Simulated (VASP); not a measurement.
Method: revPBE GGA, VASP's PBE PAW potentials (set 64) (plane waves; VASP).

VASP input:

INCAR:
```
# general
SYSTEM =Tb
PREC   =Accurate
ENCUT  =300   # plane-wave cut-off (eV)
LREAL  =.FALSE.   # projection in real space or not
LASPH  =.TRUE.

# electronic loop
EDIFF  =1E-6
NELM   =100   # most electronic steps
ALGO   =Normal
LMAXMIX=6

# smearing
ISMEAR =-1   # Fermi-Dirac
SIGMA  =0.05

# functional
GGA    =RE   # revPBE

# spin
ISPIN  =2   # spin-polarised

# ions
ISIF   =2   # forces and stress, cell fixed

# output
LWAVE  =.FALSE.
LCHARG =.FALSE.
LORBIT =11   # lm-projected
```

File KPOINTS:
```
Automatic mesh
0
Gamma
8 8 5
0 0 0
```

File POSCAR:
```
Tb
3.672480
  1.0000000000   0.0000000000   0.0000000000
 -0.5000000000   0.8660254106   0.0000000000
  0.0000000000   0.0000000000   1.5252445214
Tb
2
Direct
  0.3306770000   0.6694260000   0.2514760000
  0.6693230000   0.3305740000   0.7485240000
```

POTCAR, in this order: Tb (PBE.64 set). Program: vasp_std. The INCAR's line for the spin-polarised start is left out here.

Output

**OSZICAR**
```
...
DAV:  12    -0.183424117194E+02    0.49106E+00   -0.23589E+00 23380   0.128E+01    0.264E+01
DAV:  13    -0.185584627660E+02   -0.21605E+00   -0.11106E-01 30795   0.471E+00    0.250E+01
DAV:  14    -0.183848025999E+02    0.17366E+00   -0.92491E-02 28296   0.522E+00    0.211E+01
DAV:  15    -0.186755361742E+02   -0.29073E+00   -0.44439E+00 23476   0.136E+01    0.107E+01
DAV:  16    -0.186209182393E+02    0.54618E-01   -0.35151E-01 26288   0.498E+00    0.905E+00
DAV:  17    -0.185889373021E+02    0.31981E-01   -0.52272E-02 31332   0.142E+00    0.902E+00
DAV:  18    -0.184666422453E+02    0.12230E+00   -0.29656E-02 27235   0.150E+00    0.945E+00
DAV:  19    -0.184493856671E+02    0.17257E-01   -0.10939E-02 27703   0.108E+00    0.900E+00
DAV:  20    -0.184051904726E+02    0.44195E-01   -0.64268E-02 25297   0.332E+00    0.842E+00
DAV:  21    -0.183299397443E+02    0.75251E-01   -0.15838E-01 27347   0.397E+00    0.779E+00
DAV:  22    -0.183389207095E+02   -0.89810E-02   -0.15582E-01 27064   0.580E+00    0.794E+00
DAV:  23    -0.183665794785E+02   -0.27659E-01   -0.72537E-02 35458   0.338E+00    0.832E+00
DAV:  24    -0.183899744856E+02   -0.23395E-01   -0.30410E-02 33055   0.199E+00    0.841E+00
DAV:  25    -0.183928226126E+02   -0.28481E-02   -0.26553E-02 30060   0.226E+00    0.836E+00
DAV:  26    -0.184064153662E+02   -0.13593E-01   -0.14768E-02 34681   0.179E+00    0.847E+00
DAV:  27    -0.184313242969E+02   -0.24909E-01   -0.12728E-02 29722   0.173E+00    0.779E+00
DAV:  28    -0.184331331907E+02   -0.18089E-02   -0.18842E-03 33508   0.733E-01    0.777E+00
DAV:  29    -0.184211655761E+02    0.11968E-01   -0.14392E-02 25495   0.221E+00    0.801E+00
DAV:  30    -0.184302258367E+02   -0.90603E-02   -0.76056E-03 29066   0.851E-01    0.738E+00
DAV:  31    -0.184404395001E+02   -0.10214E-01   -0.34777E-03 29004   0.689E-01    0.673E+00
DAV:  32    -0.184426832288E+02   -0.22437E-02   -0.89964E-04 33384   0.203E-01    0.644E+00
DAV:  33    -0.184440333469E+02   -0.13501E-02   -0.23228E-04 32390   0.174E-01    0.630E+00
DAV:  34    -0.184498943987E+02   -0.58611E-02   -0.20873E-03 29647   0.494E-01    0.575E+00
DAV:  35    -0.184532742818E+02   -0.33799E-02   -0.12527E-03 29087   0.308E-01    0.534E+00
DAV:  36    -0.184552585136E+02   -0.19842E-02   -0.53523E-04 29327   0.231E-01    0.514E+00
DAV:  37    -0.184571763593E+02   -0.19178E-02   -0.51511E-04 29093   0.159E-01    0.487E+00
DAV:  38    -0.184574210232E+02   -0.24466E-03   -0.87386E-05 32806   0.457E-02    0.485E+00
DAV:  39    -0.184575052699E+02   -0.84247E-04   -0.29224E-06 20534   0.138E-02    0.485E+00
DAV:  40    -0.184575622871E+02   -0.57017E-04   -0.10267E-06 11406   0.214E-02    0.485E+00
DAV:  41    -0.184587476552E+02   -0.11854E-02   -0.24634E-04 26119   0.131E-01    0.471E+00
DAV:  42    -0.184613233666E+02   -0.25757E-02   -0.10686E-03 27457   0.216E-01    0.439E+00
DAV:  43    -0.184616078782E+02   -0.28451E-03   -0.78640E-05 30717   0.863E-02    0.437E+00
DAV:  44    -0.184616069897E+02    0.88849E-06   -0.13567E-05 25283   0.452E-02    0.438E+00
DAV:  45    -0.184617155831E+02   -0.10859E-03   -0.10095E-05 21287   0.535E-02    0.436E+00
DAV:  46    -0.184622511379E+02   -0.53555E-03   -0.21310E-04 26197   0.176E-01    0.427E+00
DAV:  47    -0.184622293790E+02    0.21759E-04   -0.17810E-04 31400   0.176E-01    0.426E+00
DAV:  48    -0.184637761887E+02   -0.15468E-02   -0.13042E-03 29305   0.311E-01    0.401E+00
DAV:  49    -0.184664536530E+02   -0.26775E-02   -0.27557E-03 27648   0.402E-01    0.357E+00
DAV:  50    -0.184674905311E+02   -0.10369E-02   -0.76346E-04 30084   0.210E-01    0.343E+00
DAV:  51    -0.184675557589E+02   -0.65228E-04   -0.94218E-04 32117   0.411E-01    0.336E+00
DAV:  52    -0.184702799043E+02   -0.27241E-02   -0.36460E-03 26232   0.396E-01    0.291E+00
DAV:  53    -0.184713475659E+02   -0.10677E-02   -0.75703E-04 30068   0.180E-01    0.278E+00
DAV:  54    -0.184715799626E+02   -0.23240E-03   -0.15107E-04 33453   0.612E-02    0.280E+00
DAV:  55    -0.184716427219E+02   -0.62759E-04   -0.12198E-05 24440   0.181E-02    0.280E+00
DAV:  56    -0.184704166924E+02    0.12260E-02   -0.21406E-03 25574   0.327E-01    0.306E+00
DAV:  57    -0.184705558733E+02   -0.13918E-03   -0.88178E-05 26842   0.877E-02    0.301E+00
DAV:  58    -0.184716014120E+02   -0.10455E-02   -0.66714E-04 25522   0.183E-01    0.275E+00
DAV:  59    -0.184729450729E+02   -0.13437E-02   -0.27554E-03 26952   0.310E-01    0.234E+00
DAV:  60    -0.184736011478E+02   -0.65607E-03   -0.31214E-03 26944   0.327E-01    0.202E+00
DAV:  61    -0.184733683132E+02    0.23283E-03   -0.80070E-03 26137   0.503E-01    0.176E+00
DAV:  62    -0.184736366927E+02   -0.26838E-03   -0.66607E-04 29834   0.142E-01    0.177E+00
DAV:  63    -0.184736444286E+02   -0.77359E-05   -0.24984E-05 28664   0.516E-02    0.179E+00
DAV:  64    -0.184736285976E+02    0.15831E-04   -0.42514E-05 28138   0.132E-01    0.191E+00
DAV:  65    -0.184736438962E+02   -0.15299E-04   -0.15050E-04 27626   0.196E-01    0.208E+00
DAV:  66    -0.184734445081E+02    0.19939E-03   -0.18161E-04 29974   0.214E-01    0.227E+00
DAV:  67    -0.184732721959E+02    0.17231E-03   -0.36845E-05 33892   0.559E-02    0.232E+00
DAV:  68    -0.184732100066E+02    0.62189E-04   -0.41092E-06 22555   0.337E-02    0.231E+00
DAV:  69    -0.184731704072E+02    0.39599E-04   -0.35971E-06 12951   0.479E-02    0.231E+00
DAV:  70    -0.184731358262E+02    0.34581E-04   -0.15757E-05 20808   0.897E-02    0.232E+00
DAV:  71    -0.184731346725E+02    0.11537E-05   -0.65964E-05 27998   0.187E-01    0.226E+00
DAV:  72    -0.184734424686E+02   -0.30780E-03   -0.42623E-05 29700   0.128E-01    0.206E+00
DAV:  73    -0.184737438132E+02   -0.30134E-03   -0.77685E-05 28014   0.215E-01    0.176E+00
DAV:  74    -0.184742081482E+02   -0.46434E-03   -0.23057E-04 29431   0.302E-01    0.139E+00
DAV:  75    -0.184745690401E+02   -0.36089E-03   -0.11654E-04 32617   0.158E-01    0.120E+00
DAV:  76    -0.184748166365E+02   -0.24760E-03   -0.94213E-05 31737   0.136E-01    0.103E+00
DAV:  77    -0.184748821324E+02   -0.65496E-04   -0.28169E-05 32669   0.531E-02    0.100E+00
DAV:  78    -0.184749133471E+02   -0.31215E-04   -0.91293E-06 20395   0.721E-02    0.921E-01
DAV:  79    -0.184749652799E+02   -0.51933E-04   -0.49157E-05 27231   0.148E-01    0.753E-01
DAV:  80    -0.184750289096E+02   -0.63630E-04   -0.29751E-05 27999   0.948E-02    0.649E-01
DAV:  81    -0.184750920474E+02   -0.63138E-04   -0.56606E-05 31151   0.130E-01    0.589E-01
DAV:  82    -0.184751010670E+02   -0.90196E-05   -0.15917E-05 32415   0.339E-02    0.580E-01
DAV:  83    -0.184751020702E+02   -0.10032E-05   -0.15697E-06 13925   0.243E-02    0.563E-01
DAV:  84    -0.184751072294E+02   -0.51591E-05   -0.13206E-06 10119   0.303E-02    0.535E-01
DAV:  85    -0.184751209295E+02   -0.13700E-04   -0.86180E-06 18572   0.689E-02    0.464E-01
DAV:  86    -0.184751317360E+02   -0.10807E-04   -0.17861E-05 25389   0.106E-01    0.342E-01
DAV:  87    -0.184751427372E+02   -0.11001E-04   -0.66910E-06 20172   0.622E-02    0.298E-01
DAV:  88    -0.184751485560E+02   -0.58188E-05   -0.26452E-06 16241   0.289E-02    0.284E-01
DAV:  89    -0.184751542853E+02   -0.57293E-05   -0.38951E-06 13375   0.376E-02    0.261E-01
DAV:  90    -0.184751588816E+02   -0.45963E-05   -0.28269E-06 12681   0.372E-02    0.235E-01
DAV:  91    -0.184751619696E+02   -0.30880E-05   -0.12496E-05 19505   0.896E-02    0.174E-01
DAV:  92    -0.184751724063E+02   -0.10437E-04   -0.64443E-06 22895   0.392E-02    0.152E-01
DAV:  93    -0.184751753109E+02   -0.29045E-05   -0.18117E-06 12508   0.227E-02    0.143E-01
DAV:  94    -0.184751770222E+02   -0.17113E-05   -0.12351E-06 11797   0.187E-02    0.137E-01
DAV:  95    -0.184751782429E+02   -0.12208E-05   -0.10539E-06 12596   0.164E-02    0.134E-01
DAV:  96    -0.184751700114E+02    0.82315E-05   -0.25588E-06 13386   0.544E-02    0.184E-01
DAV:  97    -0.184751760728E+02   -0.60614E-05   -0.64084E-07  9546   0.222E-02    0.176E-01
DAV:  98    -0.184751790832E+02   -0.30104E-05   -0.98323E-07  9669   0.350E-02    0.156E-01
DAV:  99    -0.184751810873E+02   -0.20041E-05   -0.13375E-06 10002   0.384E-02    0.133E-01
DAV: 100    -0.184751833405E+02   -0.22532E-05   -0.19031E-06 11622   0.364E-02
   1 F= -.18475183E+02 E0= -.18433405E+02  d E =-.835559E-01  mag=    12.1955
```

**OUTCAR**
```
------------------------ aborting loop EDIFF was not reached (unconverged)  ----------------------------
  FORCE on cell =-STRESS in cart. coord.  units (eV):
  Direction    XX          YY          ZZ          XY          YZ          ZX
  --------------------------------------------------------------------------------------
  Total        0.1224981      0.1655991      1.3031269      0.0414549      0.0048913     -0.0073526
  in kB        2.9997940      4.0552736     31.9116217      1.0151692      0.1197812     -0.1800529
  external PRESSURE =      12.9888964 kB  Pullay stress =       0.0000000 kB
  volume of cell :       65.43
      direct lattice vectors                 reciprocal lattice vectors
     3.672480000  0.000000000  0.000000000     0.272295560  0.157209914  0.000000000
    -1.836240000  3.180461000  0.000000000     0.000000000  0.314419828  0.000000000
     0.000000000  0.000000000  5.601430000     0.000000000  0.000000000  0.178525841
 POSITION                                       TOTAL-FORCE (eV/Angst)
 -----------------------------------------------------------------------------------
     -0.01482      2.12908      1.40863         0.028779     -0.016998     -0.029461
      1.85106      1.05138      4.19280        -0.028779      0.016998      0.029461
 -----------------------------------------------------------------------------------
    total drift:                               -0.000000      0.000000      0.000000
  FREE ENERGIE OF THE ION-ELECTRON SYSTEM (eV)
  ---------------------------------------------------
  free  energy   TOTEN  =       -18.4751833405 eV

  energy  without entropy=      -18.3916274280  energy(sigma->0) =      -18.43340538

 total charge

# of ion       s       p       d       f       tot
--------------------------------------------------
    1        2.083   5.592   0.487   8.144  16.307
    2        2.083   5.592   0.487   8.144  16.307
--------------------------------------------------
tot          4.167  11.184   0.975  16.288  32.614

 magnetization (x)

# of ion       s       p       d       f       tot
--------------------------------------------------
    1        0.002  -0.035   0.122   5.662   5.752
    2        0.002  -0.035   0.122   5.662   5.752
--------------------------------------------------
tot          0.005  -0.070   0.245  11.324  11.504
```
(Selected blocks of OUTCAR.)

File stdout:
```
...
DAV:  81    -0.184750920474E+02   -0.63138E-04   -0.56606E-05 31151   0.130E-01    0.589E-01
DAV:  82    -0.184751010670E+02   -0.90196E-05   -0.15917E-05 32415   0.339E-02    0.580E-01
DAV:  83    -0.184751020702E+02   -0.10032E-05   -0.15697E-06 13925   0.243E-02    0.563E-01
DAV:  84    -0.184751072294E+02   -0.51591E-05   -0.13206E-06 10119   0.303E-02    0.535E-01
DAV:  85    -0.184751209295E+02   -0.13700E-04   -0.86180E-06 18572   0.689E-02    0.464E-01
DAV:  86    -0.184751317360E+02   -0.10807E-04   -0.17861E-05 25389   0.106E-01    0.342E-01
DAV:  87    -0.184751427372E+02   -0.11001E-04   -0.66910E-06 20172   0.622E-02    0.298E-01
DAV:  88    -0.184751485560E+02   -0.58188E-05   -0.26452E-06 16241   0.289E-02    0.284E-01
DAV:  89    -0.184751542853E+02   -0.57293E-05   -0.38951E-06 13375   0.376E-02    0.261E-01
DAV:  90    -0.184751588816E+02   -0.45963E-05   -0.28269E-06 12681   0.372E-02    0.235E-01
DAV:  91    -0.184751619696E+02   -0.30880E-05   -0.12496E-05 19505   0.896E-02    0.174E-01
DAV:  92    -0.184751724063E+02   -0.10437E-04   -0.64443E-06 22895   0.392E-02    0.152E-01
DAV:  93    -0.184751753109E+02   -0.29045E-05   -0.18117E-06 12508   0.227E-02    0.143E-01
DAV:  94    -0.184751770222E+02   -0.17113E-05   -0.12351E-06 11797   0.187E-02    0.137E-01
DAV:  95    -0.184751782429E+02   -0.12208E-05   -0.10539E-06 12596   0.164E-02    0.134E-01
DAV:  96    -0.184751700114E+02    0.82315E-05   -0.25588E-06 13386   0.544E-02    0.184E-01
DAV:  97    -0.184751760728E+02   -0.60614E-05   -0.64084E-07  9546   0.222E-02    0.176E-01
DAV:  98    -0.184751790832E+02   -0.30104E-05   -0.98323E-07  9669   0.350E-02    0.156E-01
DAV:  99    -0.184751810873E+02   -0.20041E-05   -0.13375E-06 10002   0.384E-02    0.133E-01
DAV: 100    -0.184751833405E+02   -0.22532E-05   -0.19031E-06 11622   0.364E-02

 -----------------------------------------------------------------------------
|                                                                             |
|           W    W    AA    RRRRR   N    N  II  N    N   GGGG   !!!           |
|           W    W   A  A   R    R  NN   N  II  NN   N  G    G  !!!           |
|           W    W  A    A  R    R  N N  N  II  N N  N  G       !!!           |
|           W WW W  AAAAAA  RRRRR   N  N N  II  N  N N  G  GGG   !            |
|           WW  WW  A    A  R   R   N   NN  II  N   NN  G    G                |
|           W    W  A    A  R    R  N    N  II  N    N   GGGG   !!!           |
|                                                                             |
|     The electronic self-consistency was not achieved in the given           |
|     number of steps (NELM). The forces and other quantities evaluated       |
|     might not be reliable so examine the results carefully. If you find     |
|     spurious results, we suggest increasing NELM, if you were close to      |
|     convergence or switching to a different ALGO or adjusting the           |
|     density mixing parameters otherwise.                                    |
|                                                                             |
 -----------------------------------------------------------------------------

   1 F= -.18475183E+02 E0= -.18433405E+02  d E =-.835559E-01  mag=    12.1955
```

The run did not converge; its last values are not results.

At this cut-off the stress carries a Pulay error, which pulls relaxed volumes low. The run has a spin-polarised start.

The structure comes from a computed database's hcp Tb entry, with the atoms moved slightly off their ideal sites, so forces are expected; how the phase stands against other phases isn't given here. The cell was not relaxed at this level.
